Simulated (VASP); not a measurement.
A cell of LiH (rock salt) near equilibrium:

```
LiH
1.0
    0.00000     1.99919     1.99919
    1.99919     0.00000     1.99919
    1.99919     1.99919     0.00000
Li H
1 1
Cartesian
  0.00000   0.00000   0.00000
  1.99919   1.99919   1.99919
```

Level of theory: PBE GGA, VASP's PBE PAW potentials (set 64) (plane waves; VASP).

```
run               ΔE (meV/atom)   σxx   σyy   σzz  largest shear component, with its sign (GPa)  gap (eV)
----------------  -------------  ----  ----  ----  --------------------------------------------  --------
as it is                    0.0  0.01  0.01  0.01                                          0.00      2.97
after one change            4.3  0.55  0.55  4.08                                          0.00      2.55
```
Stress is in GPa, positive when the cell is compressed; gaps are those on the k-mesh, and 0.00 means metallic.

### Question
Which change was made?
(A) shear strain γ_xz = +1.0 %
(B) biaxial strain of -0.5 % in the yz plane
(C) uniaxial strain of -4.0 % along z
(D) biaxial strain of +1.5 % in the yz plane

### Answer
C, uniaxial strain of -4.0 % along z

The compound is LiH in the rock salt structure.
